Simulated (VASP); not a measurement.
# LaAsRuO (P4/nmm) in VASP: a series of runs

One crystal, LaAsRuO, is run at these levels: PBE; tasks: relaxation of cell and atoms.

All numbers are computed with VASP 6.6.1; they aren't measurements. Logs are shortened: lines on timing, memory, paths and dates and some standing lists are left out, and cuts for length are marked.

## 1. Starting point

The structure is tetragonal, space group P4/nmm (No. 129). Conventional cell: a = 4.120 Å, b = 4.120 Å, c = 8.491 Å, α = 90.00°, β = 90.00°, γ = 90.00°. La (site symmetry 4mm) is surrounded by 4 O at 2.35 Å. As (site symmetry 4mm) is surrounded by 4 Ru at 2.50 Å. Around Ru (site symmetry -4m2) lie 4 As at 2.50 Å. Around O (site symmetry -4m2) lie 4 La at 2.35 Å.

The cell was built by a generator and needn't be a form met in nature.

## 2. Relaxation of cell and atoms, PBE

Input file INCAR:

```
SYSTEM = LaAsRuO
PREC     = Accurate       ! precision mode
ENCUT    = 300            ! plane-wave cutoff, eV
EDIFF    = 1E-6           ! SCF threshold, eV
ISMEAR   = 1              ! smearing method
SIGMA    = 0.1            ! smearing width, eV
LREAL    = .FALSE.        ! projectors in reciprocal space
LASPH    = .TRUE.         ! aspherical terms in the spheres
NELM     = 80             ! most SCF steps
ALGO     = Normal         ! electronic algorithm
ISIF     = 3              ! what is computed and relaxed
LWAVE    = .FALSE.        ! write WAVECAR
LCHARG   = .FALSE.        ! write CHGCAR
GGA      = PE             ! functional
IBRION   = 2              ! ionic algorithm
NSW      = 90             ! ionic steps
EDIFFG   = -0.01          ! ionic threshold
KPAR     = 2
```

Input file KPOINTS:

```
Automatic mesh
0
G
  5 5 3
  0 0 0
```

Input file POSCAR:

```
LaAsRuO
1.0
    4.1195400000      0.0000000000      0.0000000000
    0.0000000000      4.1195400000      0.0000000000
    0.0000000000      0.0000000000      8.4912800000
La As Ru O
2 2 2 2
Direct
    0.5000000000      0.0000000000      0.1333800000
    0.0000000000      0.5000000000      0.8666200000
    0.5000000000      0.0000000000      0.6664000000
    0.0000000000      0.5000000000      0.3336000000
    0.0000000000      0.0000000000      0.5000000000
    0.5000000000      0.5000000000      0.5000000000
    0.0000000000      0.0000000000      0.0000000000
    0.5000000000      0.5000000000      0.0000000000
```

Potentials or basis: VASP PAW PBE potentials, release 64 (La, As, Ru_pv, O_s).

Run with:

```
> cat potpaw_PBE.64/La/POTCAR potpaw_PBE.64/As/POTCAR potpaw_PBE.64/Ru_pv/POTCAR potpaw_PBE.64/O_s/POTCAR > POTCAR
> mpirun -np 2 vasp_std > vasp.out
```

OUTCAR:

```text
SYSTEM = LaAsRuO
   PREC = Accurate
   ENCUT = 300
   EDIFF = 1E-6
   ISMEAR = 1
   LREAL = .FALSE.
   LASPH = .TRUE.
   NELM = 80
   ISIF = 3
   GGA = PE
   IBRION = 2
   NSW = 90
   EDIFFG = -0.01

 ion  position               nearest neighbor table
   1  0.500  0.000  0.133-   7 2.35   8 2.35   8 2.35   7 2.35
   2  0.000  0.500  0.867-   7 2.35   8 2.35   7 2.35   8 2.35
   3  0.500  0.000  0.666-   5 2.50   6 2.50   6 2.50   5 2.50
   4  0.000  0.500  0.334-   5 2.50   6 2.50   5 2.50   6 2.50
   5  0.000  0.000  0.500-   3 2.50   4 2.50   4 2.50   3 2.50   6 2.91   6 2.91   6 2.91   6 2.91

   6  0.500  0.500  0.500-   3 2.50   4 2.50   3 2.50   4 2.50   5 2.91   5 2.91   5 2.91   5 2.91

   7  0.000  0.000  0.000-   1 2.35   2 2.35   2 2.35   1 2.35
   8  0.500  0.500  0.000-   1 2.35   2 2.35   1 2.35   2 2.35

  LATTYP: Found a simple tetragonal cell.
 ALAT       =     4.1195400000
 C/A-ratio  =     2.0612204275

  Lattice vectors:

 A1 = (   4.1195400000,   0.0000000000,   0.0000000000)
 A2 = (   0.0000000000,   4.1195400000,   0.0000000000)
 A3 = (   0.0000000000,   0.0000000000,   8.4912800000)

Analysis of symmetry for initial positions (statically):
=====================================================================
 Subroutine PRICEL returns:
 Original cell was already a primitive cell.

 Routine SETGRP: Setting up the symmetry group for a
 simple tetragonal supercell.

 Subroutine GETGRP returns: Found 16 space group operations
 (whereof  8 operations were pure point group operations)
 out of a pool of 16 trial point group operations.

The static configuration has the point symmetry D_2d.
 The point group associated with its full space group is D_4h.

Analysis of symmetry for dynamics (positions and initial velocities):
=====================================================================
 Subroutine PRICEL returns:
 Original cell was already a primitive cell.

 Routine SETGRP: Setting up the symmetry group for a
 simple tetragonal supercell.

 Subroutine GETGRP returns: Found 16 space group operations
 (whereof  8 operations were pure point group operations)
 out of a pool of 16 trial point group operations.

The dynamic configuration has the point symmetry D_2d.
 The point group associated with its full space group is D_4h.

 Subroutine INISYM returns: Found 16 space group operations
 (whereof  8 operations are pure point group operations),
 and found     1 'primitive' translations

----------------------------------------------------------------------------------------

                                     Primitive cell

  volume of cell :     144.1022

  direct lattice vectors                    reciprocal lattice vectors
     4.119540000  0.000000000  0.000000000     0.242745549  0.000000000  0.000000000
     0.000000000  4.119540000  0.000000000     0.000000000  0.242745549  0.000000000
     0.000000000  0.000000000  8.491280000     0.000000000  0.000000000  0.117767875

  length of vectors
     4.119540000  4.119540000  8.491280000     0.242745549  0.242745549  0.117767875

  position of ions in fractional coordinates (direct lattice)
     0.500000000  0.000000000  0.133380000
     0.000000000  0.500000000  0.866620000
     0.500000000  0.000000000  0.666400000
     0.000000000  0.500000000  0.333600000
     0.000000000  0.000000000  0.500000000
     0.500000000  0.500000000  0.500000000
     0.000000000  0.000000000  0.000000000
     0.500000000  0.500000000  0.000000000

  ion indices of the primitive-cell ions
   primitive index   ion index
                 1           1
                 2           2
                 3           3
                 4           4
                 5           5
                 6           6
                 7           7
                 8           8

----------------------------------------------------------------------------------------

 KPOINTS: Automatic mesh

Automatic generation of k-mesh.
 Grid dimensions read from file:
 generate k-points for:    5    5    3

 Generating k-lattice:

  Cartesian coordinates                     Fractional coordinates (reciprocal lattice)
     0.048549110  0.000000000  0.000000000     0.200000000  0.000000000  0.000000000
     0.000000000  0.048549110  0.000000000     0.000000000  0.200000000  0.000000000
     0.000000000  0.000000000  0.039255958     0.000000000  0.000000000  0.333333333

  Length of vectors
     0.048549110  0.048549110  0.039255958

  Shift w.r.t. Gamma in fractional coordinates (k-lattice)
     0.000000000  0.000000000  0.000000000

 Subroutine IBZKPT returns following result:
 ===========================================

 Found     12 irreducible k-points:

 Following reciprocal coordinates:
            Coordinates               Weight
  0.000000  0.000000  0.000000      1.000000
  0.200000  0.000000  0.000000      4.000000
  0.400000  0.000000  0.000000      4.000000
  0.200000  0.200000  0.000000      4.000000
  0.400000  0.200000  0.000000      8.000000
  0.400000  0.400000  0.000000      4.000000
  0.000000  0.000000  0.333333      2.000000
  0.200000  0.000000  0.333333      8.000000
  0.400000  0.000000  0.333333      8.000000
  0.200000  0.200000  0.333333      8.000000
  0.400000  0.200000  0.333333     16.000000
  0.400000  0.400000  0.333333      8.000000
   k-points           NKPTS =     12   k-points in BZ     NKDIM =     12   number of bands    NBANDS=     43
   number of dos      NEDOS =    301   number of ions     NIONS =      8
   total plane-waves  NPLWV =  27648
   dimension x,y,z NGX =    24 NGY =   24 NGZ =   48
   dimension x,y,z NGXF=    48 NGYF=   48 NGZF=   96
   ions per type =               2   2   2   2
   NGX,Y,Z   is equivalent  to a cutoff of   9.69,  9.69,  9.40 a.u.
   NGXF,Y,Z  is equivalent  to a cutoff of  19.37, 19.37, 18.80 a.u.
 SYSTEM =  LaAsRuO
   PREC   = accura    normal or accurate (medium, high low for compatibility)
   ISTART =      0    job   : 0-new  1-cont  2-samecut
   ICHARG =      2    charge: 1-file 2-atom 10-const
   ISPIN  =      1    spin polarized calculation?
   LNONCOLLINEAR =      F non collinear calculations
   LSORBIT =      F    spin-orbit coupling
   LASPH  =      T    aspherical Exc in radial PAW
   ENCUT  =  300.0 eV  22.05 Ry    4.70 a.u.   5.82  5.82 11.99*2*pi/ulx,y,z
   NELM   =     80;   NELMIN=  2; NELMDL= -5     # of ELM steps
   EDIFF  = 0.1E-05   stopping-criterion for ELM
   LREAL  =      F    real-space projection
   EDIFFG = -.1E-01   stopping-criterion for IOM
   NSW    =     90    number of steps for IOM
   IBRION =      2    ionic relax: 0-MD 1-quasi-New 2-CG
   NFREE  =      1    steps in history (QN), initial steepest desc. (CG)
   ISIF   =      3    stress and relaxation
   ISYM   =      2    0-nonsym 1-usesym 2-fastsym
   POTIM  = 0.5000    time-step for ionic-motion
   TEBEG  =    0.0;   TEEND  =   0.0 temperature during run
   PSTRESS=    0.0 pullay stress
   NELECT =      72.0000    total number of electrons
   NUPDOWN=      -1.0000    fix difference up-down
   EMIN   =  10.00;   EMAX   =-10.00  energy-range for DOS
   EFERMI =   0.00;   METHOD = LEGACY
   ISMEAR =     1;   SIGMA  =   0.10  broadening in eV -4-tet -1-fermi 0-gaus
   EFERMI_NEDOS =   21; number of points for ismear=-14 and -15
   IALGO  =     38    algorithm
   IMIX   =      4    mixing-type and parameters
     AMIX     =   0.40;   BMIX     =  1.00
     AMIX_MAG =   1.60;   BMIX_MAG =  1.00
  volume/ion in A,a.u.               =      18.01       121.56
  Fermi-wavevector in a.u.,A,eV,Ry     =   1.299059  2.454865 22.960561  1.687554
  Thomas-Fermi vector in A             =   2.430347
   LORBIT       =      0    0 simple, 1 ext, 2 COOP (PROOUT), +10 PAW based schemes
   GGA     = PE    functional components
   LHFCALC =     F    Hartree Fock is set to
   AEXX    =    0.0000 exact exchange contribution
   IVDW    =     0    specifies the selected vdW correction
   LEPSILON=     F    determine dielectric tensor
   LRPA    =     F    only Hartree local field effects (RPA)
 conjugate gradient relaxation of ions
 non-spin polarized calculation
 Methfessel and Paxton  Order N= 1 SIGMA  =   0.10
  energy-cutoff  :      300.00
  volume of cell :      144.10
 maximum number of plane-waves:      1714
 NGX is ok and might be reduce to    24
   NGX = 11   NGY = 11   NGZ = 23

--------------------------------------- Ionic step        1  -------------------------------------------

 number of electron      71.9999972 magnetization

 Free energy of the ion-electron system (eV)
  ---------------------------------------------------
  ext. energy  EPLUGINS =         0.00000000
  ---------------------------------------------------
  free energy    TOTEN  =       -62.55510177 eV

  energy without entropy =      -62.55267016  energy(sigma->0) =      -62.55429124

------------------------ aborting loop because EDIFF is reached ----------------------------------------

  FORCE on cell =-STRESS in cart. coord.  units (eV):
  Direction    XX          YY          ZZ          XY          YZ          ZX
  --------------------------------------------------------------------------------------
  -------------------------------------------------------------------------------------
  Total        0.6803542      0.6803542     -0.8164793      0.0000000      0.0000000      0.0000000
  in kB        7.5644099      7.5644099     -9.0778944      0.0000000      0.0000000      0.0000000
  external PRESSURE =       2.0169751 kB  Pullay stress =       0.0000000 kB
[... 321 lines left out ...]
  energy  without entropy=      -62.7992484866  energy(sigma->0) =      -62.79674685

--------------------------------------- Ionic step        9  -------------------------------------------

 number of electron      71.9999955 magnetization

 Free energy of the ion-electron system (eV)
  ---------------------------------------------------
  ext. energy  EPLUGINS =         0.00000000
  ---------------------------------------------------
  free energy    TOTEN  =       -62.79565488 eV

  energy without entropy =      -62.79951182  energy(sigma->0) =      -62.79694053

 E-fermi :   8.1806     XC(G=0): -10.9572

 val. band max:        8.0867526617   @ k =   0.4000   0.4000   0.3333
 cond. band min:       8.2123872103   @ k =   0.4000   0.4000   0.0000
 fundamental gap:      0.1256345486
 Fermi energy:         8.1806303231

 k-point     1 :       0.0000    0.0000    0.0000
  band No.  band energies     occupation
      1     -34.1520      2.00000
      2     -34.1520      2.00000
      3     -33.9270      2.00000
      4     -33.9270      2.00000
      5     -33.8744      2.00000
      6     -33.8151      2.00000
[... 576 lines left out ...]
  FREE ENERGIE OF THE ION-ELECTRON SYSTEM (eV)
  ---------------------------------------------------
  free  energy   TOTEN  =       -62.7956548791 eV

  energy  without entropy=      -62.7995118242  energy(sigma->0) =      -62.79694053

 reached required accuracy - stopping structural energy minimisation
```

Wall time 1.8 min (2 MPI ranks of Intel Xeon Platinum 8559C (Emerald Rapids), shared host); peak memory 0.18 GiB.

The run converged, but some of its settings lie outside the range that counts as converged, so its numbers aren't taken as properties of the crystal.

Results:

```
Free energy                            : -62.7957 eV
Relaxed volume                         : 18.25 Å³/atom
Relaxed cell                           : a = 4.137 Å, b = 4.137 Å, c = 8.533 Å, α = 90.00°, β = 90.00°, γ = 90.00°
Space group after relaxing (to 0.05 Å) : P4/nmm (No. 129)
Energy gained by relaxing              : 30.1 meV/atom
Ionic steps                            : 9
Largest force after relaxing           : 0.010 eV/Å
Band gap on the k mesh                 : none (metal or under the smearing width)
```

Caveat: the cutoff is under 1.25 times the usual one of these potentials, so pressure, stress and relaxed cells hold a basis-set (Pulay) error.

## 3. Relaxation of cell and atoms, PBE

This run uses another cell than the first one, of 18.25 Å³/atom, 1.013 times its volume.

Edit INCAR of step 2 so:

```diff
@@ -3,3 +3,3 @@
 ENCUT    = 300            ! plane-wave cutoff, eV
-EDIFF    = 1E-6           ! SCF threshold, eV
+EDIFF    = 1E-7           ! SCF threshold, eV
 ISMEAR   = 1              ! smearing method
@@ -16,3 +16,3 @@
 NSW      = 90             ! ionic steps
-EDIFFG   = -0.01          ! ionic threshold
+EDIFFG   = -0.005         ! ionic threshold
 KPAR     = 2
```

KPOINTS is that of step 2.

Input file POSCAR:

```
LaAsRuO                                 
1.0
    4.1365753985      0.0000000000      0.0000000000
    0.0000000000      4.1365753985      0.0000000000
    0.0000000000      0.0000000000      8.5326619333
  La              As              Ru              O             
     2     2     2     2
Direct
     0.5000000000000000    0.0000000000000000    0.1398937957718377
     0.0000000000000000    0.5000000000000000    0.8601062042281623
     0.5000000000000000    0.0000000000000000    0.6519586463809227
     0.0000000000000000    0.5000000000000000    0.3480413536190772
     0.0000000000000000    0.0000000000000000    0.5000000000000000
     0.5000000000000000    0.5000000000000000    0.5000000000000000
     0.0000000000000000    0.0000000000000000    0.0000000000000000
     0.5000000000000000    0.5000000000000000    1.0000000000000000
```

Potentials or basis: VASP PAW PBE potentials, release 64 (La, As, Ru_pv, O_s).

Run with:

```
> cat potpaw_PBE.64/La/POTCAR potpaw_PBE.64/As/POTCAR potpaw_PBE.64/Ru_pv/POTCAR potpaw_PBE.64/O_s/POTCAR > POTCAR
> mpirun -np 2 vasp_std > vasp.out
```

Run time: 72 s. Hardware: 2 MPI ranks of Intel Xeon Platinum 8559C (Emerald Rapids), shared host; peak memory 0.18 GiB.

The run converged, but some of its settings lie outside the range that counts as converged, so its numbers aren't taken as properties of the crystal.

What came out:

```
Free energy                            : -62.8060 eV
Relaxed volume                         : 18.26 Å³/atom
Relaxed cell                           : a = 4.138 Å, b = 4.138 Å, c = 8.533 Å, α = 90.00°, β = 90.00°, γ = 90.00°
Space group after relaxing (to 0.05 Å) : P4/nmm (No. 129)
Energy gained by relaxing              : 0.0 meV/atom
Ionic steps                            : 7
Band gap on the k mesh                 : none (metal or under the smearing width)
```

Caveat: the cutoff is under 1.25 times the usual one of these potentials, so pressure, stress and relaxed cells hold a basis-set (Pulay) error.
